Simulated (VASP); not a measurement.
Calculation: PBE GGA with spin-orbit coupling, VASP's PBE PAW potentials (set 64) (plane waves; VASP).

The input files of a VASP run:

File POSCAR:
```
Re
1
    2.7683260000     0.0000000000     0.0000000000
   -1.3841630000     2.3974410000     0.0000000000
    0.0000000000     0.0000000000     8.9451070000
Re
4
Direct
  0.0000000000   0.0000000000   0.0000000000
  0.0000000000   0.0000000000   0.5000000000
  0.3333330000   0.6666670000   0.2500000000
  0.6666670000   0.3333330000   0.7500000000
```

**KPOINTS**
```
Regular mesh
0
gamma
  11 11 3
0 0 0
```

### INCAR
```
SYSTEM = Re
PREC = Accurate
ENCUT = 300
EDIFF = 1E-6
NELM = 100
ALGO = Normal
LREAL = .FALSE.
LASPH = .TRUE.
ISMEAR = -1
SIGMA = 0.05
GGA = PE
LMAXMIX = 6
LWAVE = .FALSE.
LCHARG = .FALSE.
ISIF = 2
LSORBIT = .TRUE.
LNONCOLLINEAR = .TRUE.
MAGMOM = 0.0 0.0 0.0 0.0 0.0 0.0 0.0 0.0 0.0 0.0 0.0 0.0
GGA_COMPAT = .FALSE.
LORBIT = 11
```

POTCAR, in this order: Re (PBE.64 set). Program: vasp_ncl.

Output of the run:

File OUTCAR:
```
 ion  position               nearest neighbor table
   1  0.000  0.000  0.000-   3 2.75   4 2.75   4 2.75   3 2.75   4 2.75   3 2.75
   2  0.000  0.000  0.500-   3 2.75   4 2.75   4 2.75   3 2.75   4 2.75   3 2.75
   3  0.333  0.667  0.250-   1 2.75   2 2.75   1 2.75   2 2.75   1 2.75   2 2.75
   4  0.667  0.333  0.750-   1 2.75   2 2.75   1 2.75   2 2.75   1 2.75   2 2.75
  LATTYP: Found a hexagonal cell.
 ALAT       =     2.7683260000
 C/A-ratio  =     3.2312332435
 Subroutine PRICEL returns:
 Original cell was already a primitive cell.
 Subroutine GETGRP returns: Found 24 space group operations
The static configuration has the point symmetry D_3d.
 The point group associated with its full space group is D_6h.
The dynamic configuration has the point symmetry D_3d.
The overall configuration has the point symmetry D_3d.
 Subroutine INISYM returns: Found 24 space group operations
 Subroutine IBZKPT returns following result:
 Found     32 irreducible k-points:

 Following reciprocal coordinates:
            Coordinates               Weight
  0.000000  0.000000  0.000000      1.000000
  0.090909  0.000000  0.000000      6.000000
  0.181818  0.000000  0.000000      6.000000
  0.272727  0.000000  0.000000      6.000000
...
```

**OSZICAR**
```
       N       E                     dE             d eps       ncg     rms          rms(c)
DAV:   1     0.233249175017E+03    0.23325E+03   -0.82395E+03  4420   0.166E+03
DAV:   2    -0.121477454780E+02   -0.24540E+03   -0.23207E+03  4124   0.141E+03
DAV:   3    -0.461985136058E+02   -0.34051E+02   -0.31867E+02  4608   0.455E+02
DAV:   4    -0.518772555307E+02   -0.56787E+01   -0.53303E+01  4608   0.183E+02
DAV:   5    -0.531488238475E+02   -0.12716E+01   -0.12026E+01  4608   0.962E+01    0.669E+01
DAV:   6    -0.514177860405E+02    0.17310E+01   -0.52877E+00  4608   0.535E+01    0.299E+01
DAV:   7    -0.509035077619E+02    0.51428E+00   -0.21521E+00  4608   0.352E+01    0.142E+01
DAV:   8    -0.508799013786E+02    0.23606E-01   -0.69410E-01  4608   0.180E+01    0.108E+00
DAV:   9    -0.509023120764E+02   -0.22411E-01   -0.28494E-01  4608   0.994E+00    0.658E-01
DAV:  10    -0.509123568485E+02   -0.10045E-01   -0.14339E-01  4608   0.594E+00    0.510E-01
DAV:  11    -0.509196372975E+02   -0.72804E-02   -0.71915E-02  4592   0.352E+00    0.140E-01
DAV:  12    -0.509237785278E+02   -0.41412E-02   -0.39191E-02  4576   0.222E+00    0.859E-02
DAV:  13    -0.509260640497E+02   -0.22855E-02   -0.21406E-02  4592   0.145E+00    0.630E-02
DAV:  14    -0.509274006073E+02   -0.13366E-02   -0.12510E-02  3856   0.942E-01    0.295E-02
DAV:  15    -0.509281777153E+02   -0.77711E-03   -0.73888E-03  3344   0.670E-01    0.308E-02
DAV:  16    -0.509286197314E+02   -0.44202E-03   -0.42720E-03  3096   0.459E-01    0.146E-02
DAV:  17    -0.509288659397E+02   -0.24621E-03   -0.24116E-03  2936   0.321E-01    0.184E-02
DAV:  18    -0.509290004128E+02   -0.13447E-03   -0.13321E-03  3096   0.222E-01    0.729E-03
DAV:  19    -0.509290739385E+02   -0.73526E-04   -0.72618E-04  2672   0.159E-01    0.574E-03
DAV:  20    -0.509291139924E+02   -0.40054E-04   -0.39521E-04  2608   0.106E-01    0.618E-03
DAV:  21    -0.509291349858E+02   -0.20993E-04   -0.21005E-04  2560   0.791E-02    0.535E-03
DAV:  22    -0.509291463494E+02   -0.11364E-04   -0.11339E-04  2512   0.527E-02    0.444E-03
DAV:  23    -0.509291524626E+02   -0.61132E-05   -0.61264E-05  2432   0.423E-02    0.503E-03
DAV:  24    -0.509291557231E+02   -0.32605E-05   -0.32842E-05  2328   0.278E-02    0.446E-03
DAV:  25    -0.509291574962E+02   -0.17731E-05   -0.17995E-05  2232   0.234E-02    0.451E-03
DAV:  26    -0.509291584888E+02   -0.99263E-06   -0.98306E-06  2224   0.159E-02
   1 F= -.50929158E+02 E0= -.50915482E+02  d E =-.273535E-01  mag=    -0.0000     0.0000     0.0000
```

OUTCAR:
```
------------------------ aborting loop because EDIFF is reached ----------------------------------------
  FORCE on cell =-STRESS in cart. coord.  units (eV):
  Direction    XX          YY          ZZ          XY          YZ          ZX
  --------------------------------------------------------------------------------------
  Total        0.3787675      0.3787676      0.1764658      0.0000000      0.0000000     -0.0000000
  in kB       10.2219225     10.2219256      4.7623416      0.0000000      0.0000000     -0.0000000
  external PRESSURE =       8.4020632 kB  Pullay stress =       0.0000000 kB
  volume of cell :       59.37
      direct lattice vectors                 reciprocal lattice vectors
     2.768326000  0.000000000  0.000000000     0.361229133  0.208555706  0.000000000
    -1.384163000  2.397441000  0.000000000     0.000000000  0.417111412  0.000000000
     0.000000000  0.000000000  8.945107000     0.000000000  0.000000000  0.111792961
 POSITION                                       TOTAL-FORCE (eV/Angst)
 -----------------------------------------------------------------------------------
      0.00000      0.00000      0.00000         0.000000      0.000000     -0.000000
      0.00000      0.00000      4.47255         0.000000      0.000000     -0.000000
     -0.00000      1.59829      2.23628         0.000000     -0.000000      0.000000
      1.38416      0.79915      6.70883        -0.000000      0.000000      0.000000
 -----------------------------------------------------------------------------------
    total drift:                                0.000000     -0.000000      0.000000
  FREE ENERGIE OF THE ION-ELECTRON SYSTEM (eV)
  ---------------------------------------------------
  free  energy   TOTEN  =       -50.9291584888 eV

  energy  without entropy=      -50.9018049744  energy(sigma->0) =      -50.91548173

 total charge

# of ion       s       p       d       tot
------------------------------------------
    1        0.622   0.683   4.826   6.131
    2        0.622   0.683   4.826   6.131
    3        0.623   0.681   4.799   6.103
    4        0.623   0.681   4.799   6.103
--------------------------------------------------
tot          2.491   2.729  19.250  24.470

 magnetization (x)

# of ion       s       p       d       tot
------------------------------------------
    1        0.000  -0.000  -0.000  -0.000
    2        0.000   0.000  -0.000  -0.000
    3        0.000   0.000   0.000   0.000
    4        0.000   0.000   0.000   0.000
--------------------------------------------------
tot          0.000  -0.000  -0.000   0.000

 magnetization (y)

# of ion       s       p       d       tot
------------------------------------------
    1        0.000   0.000   0.000   0.000
    2       -0.000   0.000   0.000   0.000
    3       -0.000   0.000   0.000  -0.000
    4       -0.000   0.000   0.000  -0.000
--------------------------------------------------
tot         -0.000   0.000   0.000  -0.000

 magnetization (z)

# of ion       s       p       d       tot
------------------------------------------
    1        0.000   0.000   0.000   0.000
    2        0.000  -0.000   0.000  -0.000
    3        0.000   0.000   0.000   0.000
    4        0.000   0.000   0.000   0.000
--------------------------------------------------
tot          0.000  -0.000   0.000  -0.000

 Ion:    1  E_soc:     -0.6572204

 Ion:    2  E_soc:     -0.6572204

 Ion:    3  E_soc:     -0.6564803

 Ion:    4  E_soc:     -0.6564803
```
(Selected blocks of OUTCAR.)

At this cut-off the stress carries a Pulay error, which pulls relaxed volumes low.

The structure comes from a computed database's Re entry. It is a hypothetical double-hcp stacking (four layers per cell), whereas real rhenium is hcp with two layers per cell; their energies aren't compared here. The cell was not relaxed at this level. The run is one of a series of settings (GGA_COMPAT = .FALSE., LNONCOLLINEAR = .TRUE., LSORBIT = .TRUE., MAGMOM = 0.0 0.0 0.0 0.0 0.0 0.0 0.0 0.0 0.0 0.0 0.0 0.0, program vasp_ncl against the base run), some of them coarse on purpose. VASP warned that the highest band is occupied, so more bands are needed.
